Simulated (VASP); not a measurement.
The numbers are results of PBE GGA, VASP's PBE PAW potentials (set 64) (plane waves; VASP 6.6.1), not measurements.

VASP ran on this input.

### INCAR
```
ALGO = Normal
EDIFF = 1E-12
ENCUT = 400
GGA = PE
ISIF = 2
ISMEAR = 0
LASPH = .TRUE.
LCHARG = .FALSE.
LREAL = .FALSE.
LWAVE = .FALSE.
NELM = 100
PREC = Accurate
SIGMA = 0.01
SYSTEM = BeO
```

**KPOINTS**
```
Automatic mesh
0
Gamma
7 7 4
0 0 0
```

File POSCAR:
```
BeO
1
    2.6619490000     0.0000000000     0.0000000000
   -1.3309740000     2.3053150000     0.0000000000
    0.0000000000     0.0000000000     4.3235080000
Be O
2 2
Direct
  0.3333330000   0.6666670000   0.0001600000
  0.6666670000   0.3333330000   0.5001600000
  0.3333330000   0.6666670000   0.3773400000
  0.6666670000   0.3333330000   0.8773400000
```

POTCAR, in this order: Be O (PBE.64 set). Program: vasp_std.

The run wrote:

**OSZICAR**
```
...
DAV:  12    -0.284498774439E+02    0.74369E-06   -0.33243E-06   684   0.192E-02    0.205E-03
DAV:  13    -0.284498773867E+02    0.57182E-07   -0.10036E-06   680   0.955E-03    0.140E-03
DAV:  14    -0.284498772154E+02    0.17131E-06   -0.10141E-07   720   0.311E-03    0.345E-04
DAV:  15    -0.284498772147E+02    0.69042E-09   -0.82514E-09   676   0.862E-04    0.722E-05
DAV:  16    -0.284498772251E+02   -0.10405E-07   -0.22614E-10   740   0.145E-04    0.329E-05
DAV:  17    -0.284498772300E+02   -0.48890E-08   -0.24754E-11   676   0.467E-05    0.257E-05
DAV:  18    -0.284498772315E+02   -0.15050E-08    0.14359E-12   628   0.889E-06    0.256E-05
DAV:  19    -0.284498772319E+02   -0.38358E-09   -0.76095E-13   460   0.725E-06    0.254E-05
DAV:  20    -0.284498772320E+02   -0.14734E-09   -0.76456E-13   444   0.234E-06    0.254E-05
DAV:  21    -0.284498772320E+02    0.56843E-11    0.42157E-13   432   0.638E-07    0.254E-05
DAV:  22    -0.284498772320E+02    0.21032E-10    0.11843E-12   480   0.308E-07    0.254E-05
DAV:  23    -0.284498772320E+02    0.15348E-10   -0.63405E-13   424   0.145E-07    0.254E-05
DAV:  24    -0.284498772320E+02   -0.18190E-10    0.93622E-13   396   0.641E-08    0.254E-05
DAV:  25    -0.284498772320E+02    0.22055E-10   -0.29331E-13   408   0.198E-08    0.254E-05
DAV:  26    -0.284498772320E+02   -0.19554E-10    0.82407E-13   368   0.108E-08    0.254E-05
DAV:  27    -0.284498772320E+02   -0.10232E-10   -0.65025E-13   380   0.474E-09    0.254E-05
DAV:  28    -0.284498772320E+02    0.29559E-11    0.19594E-13   376   0.189E-08    0.254E-05
DAV:  29    -0.284498772320E+02   -0.22396E-10    0.19864E-12   360   0.586E-09    0.254E-05
DAV:  30    -0.284498772320E+02    0.57980E-10    0.96508E-13   372   0.974E-09    0.254E-05
DAV:  31    -0.284498772319E+02    0.10800E-10    0.19819E-13   352   0.458E-09    0.254E-05
DAV:  32    -0.284498772320E+02   -0.47748E-10    0.38338E-13   372   0.758E-09    0.254E-05
DAV:  33    -0.284498772320E+02   -0.40927E-11   -0.16603E-12   332   0.190E-08    0.254E-05
DAV:  34    -0.284498772320E+02   -0.10687E-10   -0.92302E-13   340   0.730E-09    0.254E-05
DAV:  35    -0.284498772319E+02    0.72532E-10    0.86613E-13   360   0.239E-08    0.254E-05
DAV:  36    -0.284498772320E+02   -0.44793E-10   -0.45681E-13   348   0.356E-08    0.254E-05
DAV:  37    -0.284498772320E+02   -0.48885E-11    0.14090E-12   388   0.594E-08    0.254E-05
DAV:  38    -0.284498772320E+02    0.11369E-10   -0.28986E-13   392   0.471E-08    0.254E-05
DAV:  39    -0.284498772319E+02    0.23647E-10   -0.55682E-13   328   0.181E-08    0.254E-05
DAV:  40    -0.284498772320E+02   -0.42633E-10   -0.11100E-12   392   0.112E-08    0.254E-05
DAV:  41    -0.284498772320E+02   -0.19099E-10    0.10773E-12   396   0.107E-08    0.254E-05
DAV:  42    -0.284498772320E+02    0.12506E-10   -0.51936E-13   352   0.269E-08    0.254E-05
DAV:  43    -0.284498772320E+02   -0.93223E-11    0.94270E-13   392   0.164E-08    0.254E-05
DAV:  44    -0.284498772320E+02   -0.27626E-10    0.34841E-13   360   0.776E-08    0.254E-05
DAV:  45    -0.284498772319E+02    0.10198E-09   -0.94141E-13   364   0.227E-08    0.254E-05
DAV:  46    -0.284498772320E+02   -0.61164E-10   -0.17652E-12   356   0.416E-08    0.254E-05
DAV:  47    -0.284498772320E+02    0.12733E-10    0.11612E-12   344   0.180E-08    0.254E-05
DAV:  48    -0.284498772320E+02    0.63665E-11    0.42881E-13   364   0.786E-09    0.254E-05
DAV:  49    -0.284498772320E+02   -0.50591E-10    0.73037E-13   344   0.241E-08    0.254E-05
DAV:  50    -0.284498772320E+02    0.55138E-10    0.12517E-12   344   0.303E-08    0.254E-05
DAV:  51    -0.284498772320E+02   -0.60254E-11    0.87601E-13   348   0.199E-08    0.254E-05
DAV:  52    -0.284498772320E+02   -0.92086E-11   -0.22441E-12   368   0.130E-07    0.254E-05
DAV:  53    -0.284498772320E+02   -0.61391E-10    0.15718E-12   368   0.500E-08    0.254E-05
DAV:  54    -0.284498772320E+02    0.98908E-11    0.22804E-12   348   0.238E-08    0.254E-05
DAV:  55    -0.284498772320E+02    0.88676E-11    0.20223E-12   372   0.125E-08    0.254E-05
DAV:  56    -0.284498772320E+02    0.43542E-10    0.46093E-13   336   0.287E-08    0.254E-05
DAV:  57    -0.284498772320E+02   -0.54001E-10    0.28848E-13   332   0.587E-08    0.254E-05
DAV:  58    -0.284498772320E+02    0.18531E-10    0.13985E-13   368   0.138E-08    0.254E-05
DAV:  59    -0.284498772321E+02   -0.46384E-10    0.10698E-12   328   0.392E-08    0.254E-05
DAV:  60    -0.284498772320E+02    0.36152E-10    0.20452E-13   372   0.152E-08    0.254E-05
DAV:  61    -0.284498772320E+02    0.16371E-10    0.43118E-14   336   0.809E-08    0.254E-05
DAV:  62    -0.284498772320E+02   -0.12278E-10   -0.91630E-14   344   0.348E-08    0.254E-05
DAV:  63    -0.284498772320E+02    0.29331E-10    0.19045E-13   380   0.156E-08    0.254E-05
DAV:  64    -0.284498772320E+02   -0.46498E-10    0.11796E-12   320   0.268E-08    0.254E-05
DAV:  65    -0.284498772320E+02    0.11141E-10   -0.41557E-13   376   0.941E-09    0.254E-05
DAV:  66    -0.284498772321E+02   -0.46725E-10    0.18778E-12   352   0.250E-08    0.254E-05
DAV:  67    -0.284498772320E+02    0.28535E-10    0.61147E-13   336   0.141E-08    0.254E-05
DAV:  68    -0.284498772320E+02    0.20805E-10    0.10150E-12   360   0.863E-09    0.254E-05
DAV:  69    -0.284498772320E+02    0.11596E-10    0.23288E-13   344   0.999E-09    0.254E-05
DAV:  70    -0.284498772320E+02   -0.21146E-10   -0.11250E-12   368   0.872E-09    0.254E-05
DAV:  71    -0.284498772320E+02    0.22737E-11    0.56869E-13   344   0.240E-08    0.254E-05
DAV:  72    -0.284498772321E+02   -0.28649E-10    0.68980E-13   372   0.683E-09    0.254E-05
DAV:  73    -0.284498772320E+02    0.30241E-10    0.56431E-13   360   0.244E-08    0.254E-05
DAV:  74    -0.284498772321E+02   -0.34333E-10   -0.17036E-13   384   0.108E-08    0.254E-05
DAV:  75    -0.284498772320E+02    0.42746E-10   -0.10055E-12   368   0.886E-08    0.254E-05
DAV:  76    -0.284498772320E+02    0.46271E-10    0.13821E-12   348   0.496E-07    0.254E-05
DAV:  77    -0.284498772320E+02    0.11369E-11    0.34158E-13   348   0.214E-07    0.254E-05
DAV:  78    -0.284498772320E+02   -0.81855E-11    0.10640E-12   376   0.805E-08    0.254E-05
DAV:  79    -0.284498772320E+02   -0.10232E-10    0.84041E-13   356   0.352E-08    0.254E-05
DAV:  80    -0.284498772320E+02    0.29218E-10   -0.90807E-13   348   0.198E-08    0.254E-05
DAV:  81    -0.284498772320E+02   -0.55707E-10   -0.60136E-13   356   0.252E-08    0.254E-05
DAV:  82    -0.284498772320E+02    0.37517E-10    0.22668E-13   356   0.977E-09    0.254E-05
DAV:  83    -0.284498772320E+02   -0.13188E-10    0.53778E-13   372   0.126E-08    0.254E-05
DAV:  84    -0.284498772320E+02   -0.27285E-11   -0.96175E-13   340   0.495E-09    0.254E-05
DAV:  85    -0.284498772320E+02    0.11596E-10    0.30484E-13   332   0.250E-08    0.254E-05
DAV:  86    -0.284498772320E+02   -0.79581E-11   -0.19851E-13   344   0.330E-08    0.254E-05
DAV:  87    -0.284498772320E+02   -0.55707E-11   -0.10828E-12   380   0.140E-08    0.254E-05
DAV:  88    -0.284498772320E+02    0.81855E-11    0.10003E-12   372   0.151E-08    0.254E-05
DAV:  89    -0.284498772320E+02   -0.15007E-10   -0.39073E-13   360   0.707E-09    0.254E-05
DAV:  90    -0.284498772320E+02    0.24897E-10    0.67594E-13   360   0.426E-09    0.254E-05
DAV:  91    -0.284498772320E+02    0.21600E-11    0.98877E-13   352   0.651E-09    0.254E-05
DAV:  92    -0.284498772320E+02   -0.28422E-11    0.88449E-14   348   0.249E-09    0.254E-05
DAV:  93    -0.284498772320E+02   -0.68212E-11    0.27011E-13   376   0.204E-07    0.254E-05
DAV:  94    -0.284498772319E+02    0.47521E-10    0.13734E-12   372   0.135E-07    0.254E-05
DAV:  95    -0.284498772319E+02   -0.37517E-11    0.10371E-13   348   0.105E-07    0.254E-05
DAV:  96    -0.284498772321E+02   -0.10857E-09   -0.19576E-12   344   0.349E-08    0.254E-05
DAV:  97    -0.284498772319E+02    0.13142E-09   -0.51341E-13   364   0.814E-08    0.254E-05
DAV:  98    -0.284498772319E+02   -0.11823E-10   -0.46061E-13   328   0.872E-08    0.254E-05
DAV:  99    -0.284498772319E+02    0.28422E-10    0.38820E-13   360   0.211E-08    0.254E-05
DAV: 100    -0.284498772319E+02   -0.30695E-10    0.16970E-13   352   0.735E-09
   1 F= -.28449877E+02 E0= -.28449877E+02  d E =-.165019E-20
```

### OUTCAR
```
------------------------ aborting loop EDIFF was not reached (unconverged)  ----------------------------
  FORCE on cell =-STRESS in cart. coord.  units (eV):
  Direction    XX          YY          ZZ          XY          YZ          ZX
  --------------------------------------------------------------------------------------
  Total        1.0823494      1.0823490      1.1253535      0.0000002      0.0000000      0.0000000
  in kB       65.3599643     65.3599383     67.9568539      0.0000142      0.0000000      0.0000000
  external PRESSURE =      66.2255855 kB  Pullay stress =       0.0000000 kB
  volume of cell :       26.53
      direct lattice vectors                 reciprocal lattice vectors
     2.661949000  0.000000000  0.000000000     0.375664598  0.216890018  0.000000000
    -1.330974000  2.305315000  0.000000000     0.000000000  0.433780199  0.000000000
     0.000000000  0.000000000  4.323508000     0.000000000  0.000000000  0.231293662
 POSITION                                       TOTAL-FORCE (eV/Angst)
 -----------------------------------------------------------------------------------
     -0.00000      1.53688      0.00069        -0.000000     -0.000000     -0.021936
      1.33098      0.76844      2.16245        -0.000000      0.000000     -0.021936
     -0.00000      1.53688      1.63143        -0.000000      0.000000      0.021936
      1.33098      0.76844      3.79319         0.000000      0.000000      0.021936
 -----------------------------------------------------------------------------------
    total drift:                               -0.001355      0.000783     -0.000316
  FREE ENERGIE OF THE ION-ELECTRON SYSTEM (eV)
  ---------------------------------------------------
  free  energy   TOTEN  =       -28.4498772319 eV

  energy  without entropy=      -28.4498772319  energy(sigma->0) =      -28.44987723
```
(Selected blocks of OUTCAR.)

stdout:
```
...
DAV:  81    -0.284498772320E+02   -0.55707E-10   -0.60136E-13   356   0.252E-08    0.254E-05
DAV:  82    -0.284498772320E+02    0.37517E-10    0.22668E-13   356   0.977E-09    0.254E-05
DAV:  83    -0.284498772320E+02   -0.13188E-10    0.53778E-13   372   0.126E-08    0.254E-05
DAV:  84    -0.284498772320E+02   -0.27285E-11   -0.96175E-13   340   0.495E-09    0.254E-05
DAV:  85    -0.284498772320E+02    0.11596E-10    0.30484E-13   332   0.250E-08    0.254E-05
DAV:  86    -0.284498772320E+02   -0.79581E-11   -0.19851E-13   344   0.330E-08    0.254E-05
DAV:  87    -0.284498772320E+02   -0.55707E-11   -0.10828E-12   380   0.140E-08    0.254E-05
DAV:  88    -0.284498772320E+02    0.81855E-11    0.10003E-12   372   0.151E-08    0.254E-05
DAV:  89    -0.284498772320E+02   -0.15007E-10   -0.39073E-13   360   0.707E-09    0.254E-05
DAV:  90    -0.284498772320E+02    0.24897E-10    0.67594E-13   360   0.426E-09    0.254E-05
DAV:  91    -0.284498772320E+02    0.21600E-11    0.98877E-13   352   0.651E-09    0.254E-05
DAV:  92    -0.284498772320E+02   -0.28422E-11    0.88449E-14   348   0.249E-09    0.254E-05
DAV:  93    -0.284498772320E+02   -0.68212E-11    0.27011E-13   376   0.204E-07    0.254E-05
DAV:  94    -0.284498772319E+02    0.47521E-10    0.13734E-12   372   0.135E-07    0.254E-05
DAV:  95    -0.284498772319E+02   -0.37517E-11    0.10371E-13   348   0.105E-07    0.254E-05
DAV:  96    -0.284498772321E+02   -0.10857E-09   -0.19576E-12   344   0.349E-08    0.254E-05
DAV:  97    -0.284498772319E+02    0.13142E-09   -0.51341E-13   364   0.814E-08    0.254E-05
DAV:  98    -0.284498772319E+02   -0.11823E-10   -0.46061E-13   328   0.872E-08    0.254E-05
DAV:  99    -0.284498772319E+02    0.28422E-10    0.38820E-13   360   0.211E-08    0.254E-05
DAV: 100    -0.284498772319E+02   -0.30695E-10    0.16970E-13   352   0.735E-09

 -----------------------------------------------------------------------------
|                                                                             |
|           W    W    AA    RRRRR   N    N  II  N    N   GGGG   !!!           |
|           W    W   A  A   R    R  NN   N  II  NN   N  G    G  !!!           |
|           W    W  A    A  R    R  N N  N  II  N N  N  G       !!!           |
|           W WW W  AAAAAA  RRRRR   N  N N  II  N  N N  G  GGG   !            |
|           WW  WW  A    A  R   R   N   NN  II  N   NN  G    G                |
|           W    W  A    A  R    R  N    N  II  N    N   GGGG   !!!           |
|                                                                             |
|     The electronic self-consistency was not achieved in the given           |
|     number of steps (NELM). The forces and other quantities evaluated       |
|     might not be reliable so examine the results carefully. If you find     |
|     spurious results, we suggest increasing NELM, if you were close to      |
|     convergence or switching to a different ALGO or adjusting the           |
|     density mixing parameters otherwise.                                    |
|                                                                             |
 -----------------------------------------------------------------------------

   1 F= -.28449877E+02 E0= -.28449877E+02  d E =-.165019E-20
```

The threshold EDIFF = 1E-12 was not met in 100 steps, because it lies below the numerical noise of the total energy. The energy itself had settled to within that noise by about step 20, so more steps would not help; a looser EDIFF would.

At this cut-off the stress carries a Pulay error, which pulls relaxed volumes low.

The structure comes from a computed database's BeO entry; how it stands against other phases isn't given here. The wurtzite cell was scaled from that entry and not relaxed at this level; it is compressed, as the large positive pressure shows. The run is one of a series of settings (EDIFF = 1E-12 against the base run), some of them coarse on purpose.
